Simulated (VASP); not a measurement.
The cell holds one K (bcc) (100) slab, with vacuum along c, ions free to move until forces fall under 0.03 eV/Å, no reconstruction beyond this cell, dipole correction on.

Data:

```
CELL_PARAMETERS angstrom
      5.28000     0.00000     0.00000
      0.00000     5.28000     0.00000
      0.00000     0.00000    30.84000
ATOMIC_POSITIONS crystal
  K  0.50000 0.00000 0.28461
  K  0.00000 0.50000 0.37193
  K  0.50000 0.00000 0.45795
  K  0.00000 0.50000 0.54205
  K  0.50000 0.00000 0.62807
  K  0.00000 0.50000 0.71539
```

Method: PBE GGA, VASP's PBE PAW potentials (set 64) (plane waves; VASP 6.6.1). Settings: 400 eV cut-off, 5×5×1 Γ-centred mesh, first-order Methfessel-Paxton smearing of 0.10 eV, potentials K_sv.

Slab and bulk use different k-meshes, so the surface energy is good to a few per cent at best.

```
Quantity                                                     Value
------------------------  ----------------------------------------
surface energy                                          0.13 J/m^2
work function                                              2.29 eV
band gap (on the k-mesh)  none (metal, semimetal or under 0.01 eV)
```

The cell is a thin slab with vacuum, built from K (bcc): (100) face.
